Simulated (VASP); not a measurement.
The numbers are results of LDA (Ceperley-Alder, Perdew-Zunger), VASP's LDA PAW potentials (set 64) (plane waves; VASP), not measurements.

Input for VASP

KPOINTS:
```
Automatic mesh
0
Gamma
  4 4 4
```

**INCAR**
```
# general
SYSTEM  = CsPbBr3
PREC    = Accurate
ENCUT   = 400
LREAL   = .FALSE.
LASPH   = .TRUE.

# electronic loop
EDIFF   = 1E-8
NELM    = 100
ALGO    = Normal
LMAXMIX = 4

# smearing
ISMEAR  = 0
SIGMA   = 0.05

# ions
IBRION  = 1
NSW     = 30
ISIF    = 2
EDIFFG  = -0.001

# output
LWAVE   = .FALSE.
LCHARG  = .FALSE.
```

### POSCAR
```
CsPbBr3
1
    5.7791136098    -0.0000000000     0.0000000000
   -0.0000000000     5.7791136098     0.0000000000
   -0.0000000000    -0.0000000000     5.7791136098
Cs Pb Br
1 1 3
Direct
  0.0000000000   0.0000000000   0.0000000000
  0.5000000000   0.5000000000   0.5000000000
  0.5000000000   0.5000000000   0.0000000000
  0.0000000000   0.5000000000   0.5000000000
  0.5000000000   0.0000000000   0.5000000000
```

POTCAR, in this order: Cs_sv Pb_d Br (LDA.64 set). Program: vasp_std.

Unless said otherwise, spin-orbit coupling is left out, though it shifts the bands of the heavy elements here.

Problem. Estimate the energy per atom (σ→0), band gap (on the k-mesh).

Solution. 
The energy per atom (σ→0) is -343.5 kJ/mol of atoms. The band gap (on the k-mesh) comes out as 1.15 eV.

File OSZICAR:
```
...
DAV:   9    -0.178026107435E+02    0.10560E-02   -0.71243E-03   746   0.709E-01    0.871E-02
DAV:  10    -0.178026150392E+02   -0.42956E-05   -0.56535E-04   664   0.163E-01    0.220E-02
DAV:  11    -0.178026192943E+02   -0.42551E-05   -0.59831E-05   750   0.581E-02    0.100E-02
DAV:  12    -0.178026187166E+02    0.57772E-06   -0.85483E-06   704   0.358E-02    0.476E-03
DAV:  13    -0.178026183091E+02    0.40746E-06   -0.14697E-06   748   0.128E-02    0.240E-03
DAV:  14    -0.178026182691E+02    0.39952E-07   -0.43818E-07   746   0.596E-03    0.561E-04
DAV:  15    -0.178026182656E+02    0.35234E-08   -0.40968E-08   618   0.185E-03
   1 F= -.17802618E+02 E0= -.17802618E+02  d E =-.178026E+02
```

The structure comes from a computed database's CsPbBr3 entry (Pm-3m); how it stands against other phases isn't given here. It was relaxed first, which changed the volume by -8 %. The start is the result of an earlier pass.
